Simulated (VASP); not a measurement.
Consider the following.

```yaml
crystal:
  lattice:
    - [2.26716, -3.92683, 0.00000]
    - [2.26716, 3.92683, 0.00000]
    - [0.00000, 0.00000, 5.95660]
  atoms:
    - { symbol: Te, position: [0.01654, 0.28284, 0.66667] }
    - { symbol: Te, position: [0.73370, 0.73370, 0.00000] }
    - { symbol: Te, position: [0.26630, 0.00000, 0.33333] }
```

These are PBE GGA, VASP's PBE PAW potentials (set 64) (plane waves; VASP) values and carry that method's errors. Numerical set-up: 480 eV cut-off, 6×6×4 Γ-centred mesh, Gaussian smearing of 0.050 eV, potentials Te.

Q: Which forces act on the atoms, in eV/Å?

A: 
```
atom      Fx      Fy      Fz
----  ------  ------  ------
Te1   -0.169  -0.008   0.035
Te2    0.091   0.006  -0.039
Te3    0.078   0.002   0.003
```

Q: Give the stress tensor in GPa (positive for a compressed cell).

A: 
```
-0.41  -0.23   0.28
-0.23  -0.14   0.14
 0.28   0.14  -0.34
```
The pressure is its mean diagonal, -0.30 GPa.

The compound is Te in the trig structure. This cell was strained or had an atom moved on purpose.
